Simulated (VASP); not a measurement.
# DySi2Pt2 (P1) in VASP: single point with PBE

Aim: the single point of DySi2Pt2 with PBE.

Program: VASP 6.6.1. These are calculated values, not measurements. Logs are shortened: lines on timing, memory, paths and dates and some standing lists are left out, and cuts for length are marked.

## 1. The cell of the first run

The typed cell holds 5 atoms: a = 4.047 Å, b = 4.010 Å, c = 5.578 Å, α = 68.45°, β = 68.04°, γ = 89.97°.

## 2. Single point, PBE, collinear spin, ferromagnetic start

File INCAR:

```
PREC = Accurate
ENCUT = 520
EDIFF = 1E-6
ISMEAR = -1
SIGMA = 0.1
LREAL = F
LASPH = T
NELM = 150
ALGO = Normal
ISIF = 2
LWAVE = F
LCHARG = T
ISPIN = 2
MAGMOM = 0.01 0.01 5.15 0 0
LORBIT = 11
LMAXMIX = 6
GGA = PE
LELF = T
LVHAR = T
NBANDS = 36
```

File KPOINTS:

```
regular mesh
0
Gamma
  5 5 4
```

File POSCAR:

```
DySi2Pt2
1.0
    0.0008210000      4.0471060000     -0.0260380000
    4.0104570000      0.0008210000     -0.0182770000
    2.0272310000      2.0547240000     -4.7735260000
Pt Dy Si
2 1 2
Direct
    0.7794960000      0.2422660000      0.4883400000
    0.2561980000      0.7472410000      0.5109110000
    0.9760150000      0.0061690000      0.0160250000
    0.3481300000      0.3231010000      0.2707650000
    0.6046090000      0.6481940000      0.7320670000
```

Potentials or basis: VASP PAW PBE potentials, release 64 (Pt, Dy, Si).

Launch:

```
$ cat potpaw_PBE.64/Pt/POTCAR potpaw_PBE.64/Dy/POTCAR potpaw_PBE.64/Si/POTCAR > POTCAR
$ mpirun -np 1 vasp_std > vasp.out
```

OUTCAR:

```text
PREC = Accurate
   ENCUT = 520
   EDIFF = 1E-6
   ISMEAR = -1
   LREAL = F
   LASPH = T
   NELM = 150
   ISIF = 2
   ISPIN = 2
   LORBIT = 11
   GGA = PE

 ion  position               nearest neighbor table
   1  0.779  0.242  0.488-   4 2.12   5 2.22   5 2.43   4 2.43   2 2.77   2 2.84   2 2.87   2 2.93
                             3 2.96   3 3.08   3 3.15   3 3.31
   2  0.256  0.747  0.511-   5 2.15   4 2.15   5 2.42   4 2.48   1 2.77   1 2.84   1 2.87   1 2.93
                             3 3.01   3 3.09   3 3.17   3 3.20
   3  0.976  0.006  0.016-   4 2.95   1 2.96   4 2.97   2 3.01   1 3.08   2 3.09   5 3.10   5 3.11
                             1 3.15   2 3.17   5 3.19   2 3.20   5 3.21   4 3.23   4 3.24   1 3.31
   4  0.348  0.323  0.271-   1 2.12   2 2.15   1 2.43   2 2.48   5 2.57   3 2.95   3 2.97   3 3.23
                             3 3.24
   5  0.605  0.648  0.732-   2 2.15   1 2.22   2 2.42   1 2.43   4 2.57   3 3.10   3 3.11   3 3.19
                             3 3.21

  LATTYP: Found a triclinic cell.
 ALAT       =     5.5022483932
 B/A-ratio  =     0.7355520060
 C/A-ratio  =     0.7288836207
 COS(alpha) =     0.0004368829
 COS(beta)  =     0.3567418026
 COS(gamma) =     0.3567883879

  Lattice vectors:

 A1 = (  -1.9840470000,  -1.9932030000,  -4.7292110000)
 A2 = (  -0.0008210000,  -4.0471060000,   0.0260380000)
 A3 = (  -4.0104570000,  -0.0008210000,   0.0182770000)

Analysis of symmetry for initial positions (statically):
=====================================================================
 Subroutine PRICEL returns:
 Original cell was already a primitive cell.

 Routine SETGRP: Setting up the symmetry group for a
 triclinic supercell.

 Subroutine GETGRP returns: Found  1 space group operations
 (whereof  1 operations were pure point group operations)
 out of a pool of  2 trial point group operations.

The static configuration has the point symmetry C_1 .

Analysis of symmetry for dynamics (positions and initial velocities):
=====================================================================
 Subroutine PRICEL returns:
 Original cell was already a primitive cell.

 Routine SETGRP: Setting up the symmetry group for a
 triclinic supercell.

 Subroutine GETGRP returns: Found  1 space group operations
 (whereof  1 operations were pure point group operations)
 out of a pool of  2 trial point group operations.

The dynamic configuration has the point symmetry C_1 .

Analysis of structural, dynamic, and magnetic symmetry:
=====================================================================
 Subroutine PRICEL returns:
 Original cell was already a primitive cell.

 Routine SETGRP: Setting up the symmetry group for a
 triclinic supercell.

 Subroutine GETGRP returns: Found  1 space group operations
 (whereof  1 operations were pure point group operations)
 out of a pool of  2 trial point group operations.

The overall configuration has the point symmetry C_1 .

 Subroutine INISYM returns: Found  1 space group operations
 (whereof  1 operations are pure point group operations),
 and found     1 'primitive' translations

----------------------------------------------------------------------------------------

                                     Primitive cell

  volume of cell :      77.1134

  direct lattice vectors                    reciprocal lattice vectors
     0.000821000  4.047106000 -0.026038000     0.000436177  0.247777428  0.106838940
     4.010457000  0.000821000 -0.018277000     0.249832786  0.000633690  0.106372276
     2.027231000  2.054724000 -4.773526000    -0.000958945 -0.001353970 -0.210478803

  length of vectors
     4.047189843  4.010498731  5.578360576     0.269830323  0.271536155  0.210485342

  position of ions in fractional coordinates (direct lattice)
     0.779496000  0.242266000  0.488340000
     0.256198000  0.747241000  0.510911000
     0.976015000  0.006169000  0.016025000
     0.348130000  0.323101000  0.270765000
     0.604609000  0.648194000  0.732067000

  ion indices of the primitive-cell ions
   primitive index   ion index
                 1           1
                 2           2
                 3           3
[... 36 lines left out ...]
  0.400000  0.200000  0.000000      2.000000
[... 16 lines left out ...]
 -0.200000  0.200000  0.250000      2.000000
  0.000000  0.400000  0.250000      2.000000
 [... further k-points ...]
   k-points           NKPTS =     51   k-points in BZ     NKDIM =     51   number of bands    NBANDS=     36
   number of dos      NEDOS =    301   number of ions     NIONS =      5
   total plane-waves  NPLWV =  37800
   dimension x,y,z NGX =    30 NGY =   30 NGZ =   42
   dimension x,y,z NGXF=    60 NGYF=   60 NGZF=   84
   ions per type =               2   1   2
   NGX,Y,Z   is equivalent  to a cutoff of  12.32, 12.44, 12.52 a.u.
   NGXF,Y,Z  is equivalent  to a cutoff of  24.65, 24.87, 25.03 a.u.
 SYSTEM =  unknown system
   PREC   = accura    normal or accurate (medium, high low for compatibility)
   ISTART =      0    job   : 0-new  1-cont  2-samecut
   ICHARG =      2    charge: 1-file 2-atom 10-const
   ISPIN  =      2    spin polarized calculation?
   LNONCOLLINEAR =      F non collinear calculations
   LSORBIT =      F    spin-orbit coupling
   LASPH  =      T    aspherical Exc in radial PAW
   ENCUT  =  520.0 eV  38.22 Ry    6.18 a.u.   7.53  7.46 10.37*2*pi/ulx,y,z
   NELM   =    150;   NELMIN=  2; NELMDL= -5     # of ELM steps
   EDIFF  = 0.1E-05   stopping-criterion for ELM
   LREAL  =      F    real-space projection
   EDIFFG = 0.1E-04   stopping-criterion for IOM
   NSW    =      0    number of steps for IOM
   IBRION =     -1    ionic relax: 0-MD 1-quasi-New 2-CG
   NFREE  =      0    steps in history (QN), initial steepest desc. (CG)
   ISIF   =      2    stress and relaxation
   ISYM   =      2    0-nonsym 1-usesym 2-fastsym
   POTIM  = 0.5000    time-step for ionic-motion
   TEBEG  =    0.0;   TEEND  =   0.0 temperature during run
   PSTRESS=    0.0 pullay stress
   NELECT =      48.0000    total number of electrons
   NUPDOWN=      -1.0000    fix difference up-down
   EMIN   =  10.00;   EMAX   =-10.00  energy-range for DOS
   EFERMI =   0.00;   METHOD = LEGACY
   ISMEAR =    -1;   SIGMA  =   0.10  broadening in eV -4-tet -1-fermi 0-gaus
   EFERMI_NEDOS =   21; number of points for ismear=-14 and -15
   IALGO  =     38    algorithm
   IMIX   =      4    mixing-type and parameters
     AMIX     =   0.40;   BMIX     =  1.00
     AMIX_MAG =   1.60;   BMIX_MAG =  1.00
  volume/ion in A,a.u.               =      15.42       104.08
  Fermi-wavevector in a.u.,A,eV,Ry     =   1.397801  2.641460 26.583696  1.953847
  Thomas-Fermi vector in A             =   2.521021
   LORBIT       =     11    0 simple, 1 ext, 2 COOP (PROOUT), +10 PAW based schemes
   GGA     = PE    functional components
   LHFCALC =     F    Hartree Fock is set to
   AEXX    =    0.0000 exact exchange contribution
   IVDW    =     0    specifies the selected vdW correction
   LEPSILON=     F    determine dielectric tensor
   LRPA    =     F    only Hartree local field effects (RPA)
 spin polarized calculation
  energy-cutoff  :      520.00
  volume of cell :       77.11
 maximum number of plane-waves:      2098
 NGX is ok and might be reduce to    30
   NGX = 15   NGY = 15   NGZ = 21

 number of electron      47.9999997 magnetization       4.7232002

 Free energy of the ion-electron system (eV)
  ---------------------------------------------------
  ext. energy  EPLUGINS =         0.00000000
  ---------------------------------------------------
  free energy    TOTEN  =       -33.56209866 eV

  energy without entropy =      -33.37859945  energy(sigma->0) =      -33.47034905

 E-fermi :  10.0511     XC(G=0): -12.3622

 val. band max:       10.0452855408   @ k =   0.2000   0.4000   0.0000
 cond. band min:      10.0534553816   @ k =   0.2000  -0.2000   0.2500
 fundamental gap:      0.0081698408
 Fermi energy:        10.0510967899

 spin component 1

 k-point     1 :       0.0000    0.0000    0.0000
  band No.  band energies     occupation
      1     -36.8102      1.00000
      2     -12.7572      1.00000
      3     -12.6310      1.00000
      4     -12.6217      1.00000
      5      -2.8957      1.00000
      6      -0.0739      1.00000
[... 925 lines left out ...]
     35      16.3320      0.00000
     36      16.6708      0.00000

 [... further k-points ...]

 spin component 2

 k-point     1 :       0.0000    0.0000    0.0000
  band No.  band energies     occupation
      1     -34.7299      1.00000
      2     -11.3227      1.00000
      3     -11.1629      1.00000
      4     -11.1535      1.00000
      5      -2.8757      1.00000
      6      -0.0711      1.00000
[... 925 lines left out ...]
     35      16.5659      0.00000
     36      16.9066      0.00000

 [... further k-points ...]

------------------------ aborting loop because EDIFF is reached ----------------------------------------

  FORCE on cell =-STRESS in cart. coord.  units (eV):
  Direction    XX          YY          ZZ          XY          YZ          ZX
  --------------------------------------------------------------------------------------
  -------------------------------------------------------------------------------------
  Total       20.1994945     23.0994563     14.9442026     -0.3049069      1.0177157      4.1653712
  in kB      419.6826577    479.9348419    310.4940405     -6.3350161     21.1449663     86.5434562
  external PRESSURE =     403.3705134 kB  Pullay stress =       0.0000000 kB

 VOLUME and BASIS-vectors are now :
 -----------------------------------------------------------------------------
  energy-cutoff  :      520.00
  volume of cell :       77.11
      direct lattice vectors                 reciprocal lattice vectors
     0.000821000  4.047106000 -0.026038000     0.000436177  0.247777428  0.106838940
     4.010457000  0.000821000 -0.018277000     0.249832786  0.000633690  0.106372276
     2.027231000  2.054724000 -4.773526000    -0.000958945 -0.001353970 -0.210478803

 POSITION                                       TOTAL-FORCE (eV/Angst)
 -----------------------------------------------------------------------------------
      1.96222      4.15831     -2.35583         2.373879     -3.197470     -1.216449
      4.03272      2.08726     -2.45918        -3.181090     -2.468544     -0.207409
      0.05803      3.98297     -0.10202        -0.691121      0.097806      0.951533
      1.84497      1.96553     -1.30747         3.258434      2.973021      5.501055
      4.08412      3.95164     -3.52213        -1.760102      2.595187     -5.028731
 -----------------------------------------------------------------------------------
    total drift:                               -0.000319      0.000211     -0.000093

  FREE ENERGIE OF THE ION-ELECTRON SYSTEM (eV)
  ---------------------------------------------------
  free  energy   TOTEN  =       -33.5620986587 eV

  energy  without entropy=      -33.3785994508  energy(sigma->0) =      -33.47034905

 total charge

# of ion       s       p       d       f       tot
--------------------------------------------------
    1        0.825   0.909   8.355   0.000  10.089
    2        0.827   0.917   8.364   0.000  10.107
    3        2.083   5.885   0.602   9.255  17.824
    4        0.760   0.997   0.000   0.000   1.757
    5        0.753   0.976   0.000   0.000   1.729
--------------------------------------------------
tot          5.248   9.684  17.320   9.255  41.507

 magnetization (x)

# of ion       s       p       d       f       tot
--------------------------------------------------
    1       -0.003  -0.003   0.009   0.000   0.003
    2       -0.003  -0.003   0.009   0.000   0.003
    3        0.003  -0.056   0.047   4.611   4.605
    4       -0.001  -0.002   0.000   0.000  -0.003
    5       -0.001  -0.002   0.000   0.000  -0.004
--------------------------------------------------
tot         -0.005  -0.066   0.065   4.611   4.604
```

Run time: 17 min. Hardware: 1 thread of Intel Xeon Platinum 8488C (Sapphire Rapids), shared host; peak memory 0.4 GiB.

Results:

| Quantity | Value |
| --- | --- |
| Free energy | -33.5621 eV |
| Pressure | 40.3 GPa |
| Largest force | 7.051 eV/Å |
| Net moment | 4.72 μB per cell |
| Site moments | Pt +0.00; Dy +4.61; Si -0.00 μB |
| Valence electrons inside the program's atomic spheres | Pt 10.09, 10.11; Dy 17.82; Si 1.76, 1.73 |

Forces in eV/Å, atoms in the order of the input:
```
Pt   2.374 -3.197 -1.216
Pt  -3.181 -2.469 -0.207
Dy  -0.691  0.098  0.952
Si   3.258  2.973  5.501
Si  -1.760  2.595 -5.029
```

Caveat: the magnetic or orbital state may not be the lowest; the stress differs along the axes, from 31 to 48 GPa; spin-orbit coupling is left out, which moves the levels of the heavy elements; semilocal functionals describe open f shells poorly, which spoils levels, moments and volumes; forces of over 1 eV/Å act on the atoms, so gaps and moduli don't describe the material at rest. The state reached can hang on the start; a lower one may exist.
